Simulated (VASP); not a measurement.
Band gaps of SrCl2 (fluorite) from VASP (PAW), without and with spin-orbit coupling. Semilocal levels are at their own relaxed cell, hybrids and mBJ at PBE's; a shift of 0.00 means that spin-orbit coupling leaves the gap unchanged to two decimals.

The cell of the PBE run:

Space group Fm-3m (No. 225); a = b = c = 7.039 Å, α = β = γ = 90.00°

```csv
atom,site,symmetry,x,y,z
Sr,4a,m-3m,0.0000,0.0000,0.0000
Cl,8c,-43m,0.2500,0.2500,0.2500
```
(The calculation used a cell of 3 atoms; values per cell refer to that cell.)

| level | gap without SOC (eV) | gap with SOC (eV) | shift (eV) |
|---|---|---|---|
| PBE | 5.23 | … | … |
| PBEsol | 5.23 | 5.23 | 0.00 |
| r2SCAN | 5.93 | … | … |

Problem. Complete the blanks.

Solution. 
- PBE, gap with SOC (eV): 5.23
- PBE, shift (eV): 0.00
- r2SCAN, gap with SOC (eV): 5.93
- r2SCAN, shift (eV): 0.00

Only levels that ran to the end are used. Left out are those held back, those with too coarse a band path, GW runs whose mesh misses a band edge, hybrids' fits of cells that aren't cubic and levels without matching references; a question may draw on a part of the rest.

The compound is SrCl2 in the fluorite structure.
